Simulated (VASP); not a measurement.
Calculation: SCAN meta-GGA, VASP's PBE PAW potentials (set 64) (plane waves; VASP 6.6.1).

The input files of a VASP run:

### INCAR
```
! general
SYSTEM  = Li2Se
PREC    = Accurate
ENCUT   = 520
LREAL   = .FALSE.
LASPH   = .TRUE.

! electronic loop
EDIFF   = 1E-7
NELM    = 100
ALGO    = Normal
LMAXMIX = 4   ! l cut-off of mixed one-centre charges
LMIXTAU = .TRUE.

! smearing
ISMEAR  = -5   ! tetrahedra, Bloechl

! functional
METAGGA = SCAN

! ions
ISIF    = 2

! output
LWAVE   = .FALSE.
LCHARG  = .FALSE.
LORBIT  = 11   ! lm-projected
NEDOS   = 601   ! DOS grid
```

**KPOINTS_OPT**
```
k-points along high-symmetry lines
10
Line-mode
Reciprocal
  0.000000   0.000000   0.000000 ! GAMMA
  0.500000   0.000000   0.500000 ! X

  0.500000   0.000000   0.500000 ! X
  0.625000   0.250000   0.625000 ! U

  0.375000   0.375000   0.750000 ! K
  0.000000   0.000000   0.000000 ! GAMMA

  0.000000   0.000000   0.000000 ! GAMMA
  0.500000   0.500000   0.500000 ! L

  0.500000   0.500000   0.500000 ! L
  0.500000   0.250000   0.750000 ! W

  0.500000   0.250000   0.750000 ! W
  0.500000   0.000000   0.500000 ! X
```

**POSCAR**
```
Li2Se
1
    0.0000000000     2.9812784910     2.9812784910
    2.9812784910     0.0000000000     2.9812784910
    2.9812784910     2.9812784910    -0.0000000000
Li Se
2 1
Direct
  0.2500000000   0.2500000000   0.2500000000
  0.7500000000   0.7500000000   0.7500000000
  1.0000000000   1.0000000000   1.0000000000
```

**KPOINTS**
```
Automatic mesh
0
Gamma
9 9 9
0 0 0
```

POTCAR, in this order: Li_sv Se (PBE.64 set). Program: vasp_std.

The resulting files:

OUTCAR:
```
 ion  position               nearest neighbor table
   1  0.250  0.250  0.250-   3 2.58   3 2.58   3 2.58   3 2.58
   2  0.750  0.750  0.750-   3 2.58   3 2.58   3 2.58   3 2.58
   3  0.000  0.000  0.000-   2 2.58   2 2.58   2 2.58   1 2.58   2 2.58   1 2.58   1 2.58   1 2.58
  LATTYP: Found a face centered cubic cell.
 ALAT       =     5.9625569820
 Subroutine PRICEL returns:
 Original cell was already a primitive cell.
 Subroutine GETGRP returns: Found 48 space group operations
The static configuration has the point symmetry O_h .
The dynamic configuration has the point symmetry O_h .
 Subroutine INISYM returns: Found 48 space group operations
 Subroutine IBZKPT returns following result:
 Found     35 irreducible k-points:

 Following reciprocal coordinates:
            Coordinates               Weight
  0.000000  0.000000  0.000000      1.000000
  0.111111  0.000000  0.000000      8.000000
  0.222222  0.000000  0.000000      8.000000
  0.333333  0.000000  0.000000      8.000000
  0.444444  0.000000  0.000000      8.000000
  0.111111  0.111111  0.000000      6.000000
  0.222222  0.111111  0.000000     24.000000
  0.333333  0.111111  0.000000     24.000000
  0.444444  0.111111  0.000000     24.000000
 -0.444444  0.111111  0.000000     24.000000
 -0.333333  0.111111  0.000000     24.000000
 -0.222222  0.111111  0.000000     24.000000
 -0.111111  0.111111  0.000000     12.000000
  0.222222  0.222222  0.000000      6.000000
  0.333333  0.222222  0.000000     24.000000
  0.444444  0.222222  0.000000     24.000000
 -0.444444  0.222222  0.000000     24.000000
 -0.333333  0.222222  0.000000     24.000000
 -0.222222  0.222222  0.000000     12.000000
  0.333333  0.333333  0.000000      6.000000
  0.444444  0.333333  0.000000     24.000000
 -0.444444  0.333333  0.000000     24.000000
 -0.333333  0.333333  0.000000     12.000000
...
```

### OSZICAR
```
       N       E                     dE             d eps       ncg     rms          rms(c)
DAV:   1     0.208158942920E+02    0.20816E+02   -0.58257E+03   700   0.120E+03
DAV:   2    -0.242659833816E+02   -0.45082E+02   -0.43621E+02   876   0.203E+02
DAV:   3    -0.306475645733E+02   -0.63816E+01   -0.63611E+01  1264   0.565E+01
DAV:   4    -0.309326885576E+02   -0.28512E+00   -0.28480E+00   980   0.135E+01
DAV:   5    -0.309366375891E+02   -0.39490E-02   -0.39487E-02  1068   0.163E+00    0.271E+00
DAV:   6    -0.291720956596E+02    0.17645E+01   -0.66731E-01  1054   0.611E+00    0.216E+00
DAV:   7    -0.289364383747E+02    0.23566E+00   -0.27780E-01   738   0.538E+00    0.506E-01
DAV:   8    -0.298498795861E+02   -0.91344E+00   -0.46859E-01   770   0.505E+00    0.587E-01
DAV:   9    -0.296006537431E+02    0.24923E+00   -0.22027E-02   788   0.170E+00    0.477E-01
DAV:  10    -0.288632581823E+02    0.73740E+00   -0.20866E-01   716   0.423E+00    0.296E-01
DAV:  11    -0.288419112779E+02    0.21347E-01   -0.66997E-03  1048   0.907E-01    0.351E-01
DAV:  12    -0.288960826081E+02   -0.54171E-01   -0.36835E-02   704   0.296E+00    0.356E-01
DAV:  13    -0.290188314439E+02   -0.12275E+00   -0.30355E-02   702   0.270E+00    0.291E-01
DAV:  14    -0.291727330765E+02   -0.15390E+00   -0.38940E-02   704   0.303E+00    0.384E-01
DAV:  15    -0.291627609375E+02    0.99721E-02   -0.38103E-03   712   0.752E-01    0.560E-01
DAV:  16    -0.291761185227E+02   -0.13358E-01   -0.54008E-03   700   0.118E+00    0.768E-01
DAV:  17    -0.291790856513E+02   -0.29671E-02   -0.69644E-03   748   0.115E+00    0.350E-01
DAV:  18    -0.291780259127E+02    0.10597E-02   -0.11114E-02   732   0.127E+00    0.107E+00
DAV:  19    -0.291782241812E+02   -0.19827E-03   -0.17077E-03   762   0.406E-01    0.131E+00
DAV:  20    -0.291837578865E+02   -0.55337E-02   -0.12375E-02   700   0.143E+00    0.528E-01
DAV:  21    -0.291825530592E+02    0.12048E-02   -0.54910E-03   704   0.748E-01    0.677E-02
DAV:  22    -0.291833600788E+02   -0.80702E-03   -0.19310E-03   700   0.751E-01    0.125E-01
DAV:  23    -0.291834249094E+02   -0.64831E-04   -0.28389E-04   736   0.262E-01    0.137E-01
DAV:  24    -0.291836056275E+02   -0.18072E-03   -0.39763E-04   704   0.341E-01    0.499E-02
DAV:  25    -0.291836675195E+02   -0.61892E-04   -0.46431E-05   798   0.106E-01    0.324E-02
DAV:  26    -0.291837014633E+02   -0.33944E-04   -0.71534E-06   738   0.401E-02    0.256E-02
DAV:  27    -0.291837506656E+02   -0.49202E-04   -0.20908E-05   710   0.718E-02    0.166E-02
DAV:  28    -0.291837476611E+02    0.30044E-05   -0.13507E-05   710   0.569E-02    0.486E-03
DAV:  29    -0.291837484838E+02   -0.82270E-06   -0.66298E-06   710   0.408E-02    0.287E-03
DAV:  30    -0.291837490672E+02   -0.58340E-06   -0.12997E-06   724   0.187E-02    0.340E-03
DAV:  31    -0.291837433571E+02    0.57101E-05   -0.11051E-06   716   0.160E-02    0.216E-03
DAV:  32    -0.291837412482E+02    0.21090E-05   -0.20477E-07   760   0.768E-03    0.714E-04
DAV:  33    -0.291837410274E+02    0.22083E-06   -0.49695E-08   596   0.411E-03    0.170E-04
DAV:  34    -0.291837409631E+02    0.64257E-07   -0.38954E-08   494   0.266E-03
   1 F= -.29183741E+02 E0= -.29183741E+02  d E =0.000000E+00
       N       E                     dE             ncg
       N       E                     dE             ncg
```

**OUTCAR**
```
------------------------ aborting loop because EDIFF is reached ----------------------------------------
  FORCE on cell =-STRESS in cart. coord.  units (eV):
  Direction    XX          YY          ZZ          XY          YZ          ZX
  --------------------------------------------------------------------------------------
  Total        0.0052488      0.0052488      0.0052488      0.0000000     -0.0000000      0.0000000
  in kB        0.1586844      0.1586844      0.1586844      0.0000000     -0.0000000      0.0000000
  external PRESSURE =       0.1586844 kB  Pullay stress =       0.0000000 kB
  volume of cell :       53.00
      direct lattice vectors                 reciprocal lattice vectors
     0.000000000  2.981278491  2.981278491    -0.167713282  0.167713282  0.167713282
     2.981278491  0.000000000  2.981278491     0.167713282 -0.167713282  0.167713282
     2.981278491  2.981278491  0.000000000     0.167713282  0.167713282 -0.167713282
 POSITION                                       TOTAL-FORCE (eV/Angst)
 -----------------------------------------------------------------------------------
      1.49064      1.49064      1.49064        -0.000000     -0.000000     -0.000000
      4.47192      4.47192      4.47192         0.000000      0.000000      0.000000
      0.00000      0.00000      0.00000        -0.000000     -0.000000      0.000000
 -----------------------------------------------------------------------------------
    total drift:                                0.000000     -0.000000      0.000000
  FREE ENERGIE OF THE ION-ELECTRON SYSTEM (eV)
  ---------------------------------------------------
  free  energy   TOTEN  =       -29.1837409631 eV

  energy  without entropy=      -29.1837409631  energy(sigma->0) =      -29.18374096

 total charge

# of ion       s       p       d       tot
------------------------------------------
    1        2.015   0.018   0.000   2.033
    2        2.015   0.018   0.000   2.033
    3        1.415   2.563   0.004   3.982
--------------------------------------------------
tot          5.445   2.600   0.004   8.048
```
(Selected blocks of OUTCAR.)

### OUTCAR
```
 val. band max:        0.8196060908   @ k =   0.0000   0.0000   0.0000

 cond. band min:       4.3515469900   @ k =   0.4444   0.4444   0.0000


 Fermi energy:         0.8346064285

 k-point     1 :       0.0000    0.0000    0.0000
  band No.  band energies     occupation
      1     -45.3351      2.00000
      2     -45.3099      2.00000
      3     -11.0479      2.00000
      4       0.8196      2.00000
      5       0.8196      2.00000
      6       0.8196      2.00000
      7       5.0488      0.00000
      8       7.1565      0.00000
      9       7.1565      0.00000
     10       7.1566      0.00000

 k-point     2 :       0.1111    0.0000    0.0000
  band No.  band energies     occupation
      1     -45.3343      2.00000
      2     -45.3107      2.00000
      3     -11.0067      2.00000
      4       0.3012      2.00000
      5       0.7449      2.00000
      6       0.7450      2.00000
      7       5.4392      0.00000
      8       7.3514      0.00000
      9       7.3514      0.00000
     10       7.4679      0.00000

 k-point     3 :       0.2222    0.0000    0.0000
  band No.  band energies     occupation
      1     -45.3319      2.00000
      2     -45.3127      2.00000
      3     -10.8979      2.00000
      4      -0.6951      2.00000
      5       0.5724      2.00000
      6       0.5725      2.00000
      7       6.0559      0.00000
      8       7.6735      0.00000
      9       7.6736      0.00000
     10       8.2733      0.00000

 k-point     4 :       0.3333    0.0000    0.0000
  band No.  band energies     occupation
      1     -45.3284      2.00000
      2     -45.3160      2.00000
      3     -10.7652      2.00000
      4      -1.5731      2.00000
      5       0.3991      2.00000
      6       0.3991      2.00000
      7       6.5403      0.00000
      8       7.6377      0.00000
      9       7.6378      0.00000
     10       9.0446      0.00000

 k-point     5 :       0.4444    0.0000    0.0000
...
```

The compound is Li2Se in the antifluorite structure. It was relaxed first.
